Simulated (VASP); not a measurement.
The input files of a VASP run:

**KPOINTS**
```
Automatic mesh
0
Gamma
5 5 5
0 0 0
```

File POSCAR:
```
CdTe
1
    0.0000000000     3.2400000000     3.2400000000
    3.2400000000     0.0000000000     3.2400000000
    3.2400000000     3.2400000000     0.0000000000
Cd Te
1 1
Direct
  0.0000000000   0.0000000000   0.0000000000
  0.2500000000   0.2500000000   0.2500000000
```

### INCAR
```
SYSTEM = CdTe
PREC = Accurate
ENCUT = 180
EDIFF = 1E-6
NELM = 100
ALGO = Normal
LREAL = .FALSE.
LASPH = .TRUE.
ISMEAR = 0
SIGMA = 0.05
GGA = PE
LMAXMIX = 4
LWAVE = .FALSE.
LCHARG = .FALSE.
ISIF = 3
IBRION = 2
NSW = 40
EDIFFG = -0.01
```

POTCAR, in this order: Cd Te (PBE.64 set). Program: vasp_std.

What VASP printed:

**standard output**
```
 POSCAR found type information on POSCAR CdTe
 POSCAR found :  2 types and       2 ions
 Reading from existing POTCAR
 Reading from existing POTCAR
 LDA part: xc-table for (Slater+PW92), standard interpolation
 POSCAR, INCAR and KPOINTS ok, starting setup
 WAVECAR not read
 entering main loop
       N       E                     dE             d eps       ncg     rms          rms(c)
DAV:   1     0.458055677156E+02    0.45806E+02   -0.50464E+03   276   0.511E+02
DAV:   2    -0.277802341674E+01   -0.48584E+02   -0.47457E+02   323   0.144E+02
DAV:   3    -0.390828817484E+01   -0.11303E+01   -0.11290E+01   290   0.218E+01
DAV:   4    -0.391673624966E+01   -0.84481E-02   -0.84479E-02   305   0.189E+00
DAV:   5    -0.391689211413E+01   -0.15586E-03   -0.15586E-03   285   0.200E-01    0.134E+01
DAV:   6    -0.295576323455E+01    0.96113E+00   -0.26966E+00   280   0.191E+01    0.457E+00
DAV:   7    -0.293500539496E+01    0.20758E-01   -0.36748E-01   270   0.548E+00    0.175E+00
DAV:   8    -0.294128172434E+01   -0.62763E-02   -0.11957E-02   270   0.804E-01    0.964E-01
DAV:   9    -0.294405053870E+01   -0.27688E-02   -0.31363E-03   270   0.423E-01    0.134E-01
DAV:  10    -0.294396248362E+01    0.88055E-04   -0.23203E-04   275   0.125E-01    0.478E-02
DAV:  11    -0.294402806916E+01   -0.65586E-04   -0.76768E-05   265   0.558E-02    0.151E-02
DAV:  12    -0.294403356811E+01   -0.54990E-05   -0.10613E-05   280   0.209E-02    0.493E-03
DAV:  13    -0.294403373743E+01   -0.16931E-06   -0.58214E-07   215   0.573E-03
   1 F= -.29440337E+01 E0= -.29440337E+01  d E =-.294403E+01
 bond charge predicted

 -----------------------------------------------------------------------------
|                                                                             |
|     EEEEEEE  RRRRRR   RRRRRR   OOOOOOO  RRRRRR      ###     ###     ###     |
|     E        R     R  R     R  O     O  R     R     ###     ###     ###     |
|     E        R     R  R     R  O     O  R     R     ###     ###     ###     |
|     EEEEE    RRRRRR   RRRRRR   O     O  RRRRRR       #       #       #      |
|     E        R   R    R   R    O     O  R   R                               |
|     E        R    R   R    R   O     O  R    R      ###     ###     ###     |
|     EEEEEEE  R     R  R     R  OOOOOOO  R     R     ###     ###     ###     |
|                                                                             |
|     Orbital orthonormalization failed in the inversion of matrix            |
|     LAPACK: Routine ZPOTRF failed! kpoint: 1 spin: 1                        |
|                                                                             |
|     Possible solutions for this issue are:                                  |
|     - Please check whether the atoms are too close to each other.           |
|     - Decreasing POTIM might help during relaxations or MDs.                |
|     - Deleting CHGCAR or WAVECAR if incompatible with the structure.        |
|     - Try calculating without symmetrizing (ISYM = 0 or ISYM = -1).         |
|                                                                             |
|       ---->  I REFUSE TO CONTINUE WITH THIS SICK JOB ... BYE!!! <----       |
|                                                                             |
 -----------------------------------------------------------------------------
```

### Question
Read input and log: which fault does this run have?
A) ENCUT is too low for a cell relaxation, so Pulay stress biases the volume
B) the lattice vectors carry noise near SYMPREC
C) EDIFFG is positive, so the stop tests the energy change and not the forces
D) NSW = 0, so the ions never move

### Answer
A, ENCUT is too low for a cell relaxation, so Pulay stress biases the volume. VASP stops with an error: Orbital orthonormalization failed in the inversion of matrix LAPACK: Routine ZPOTRF failed! kpoint: 1 spin: 1 Possible solutions for this issue are: - Please check whether the atoms are too close to each other. - Decreasing POTIM might help during relaxations or MDs. - Deleting CHGCAR or WAVECAR if incompatible with the structure. - Try calculating without symmetrizing (ISYM = 0 or ISYM = -1). ----> I REFUSE TO CONTINUE WITH THIS SICK JOB ... BYE!!! <----

To mend it, set ENCUT = 400.

The mended run (PBE GGA, plane waves, VASP's PBE PAW potentials (set 64)) converges, and its OSZICAR ends with
```
   3 F= -.47844348E+01 E0= -.47844348E+01  d E =-.297433E-01
```

The compound is CdTe in the zinc blende structure. The mended run relaxed the cell at this level, with the plane-wave basis set up for the starting cell.
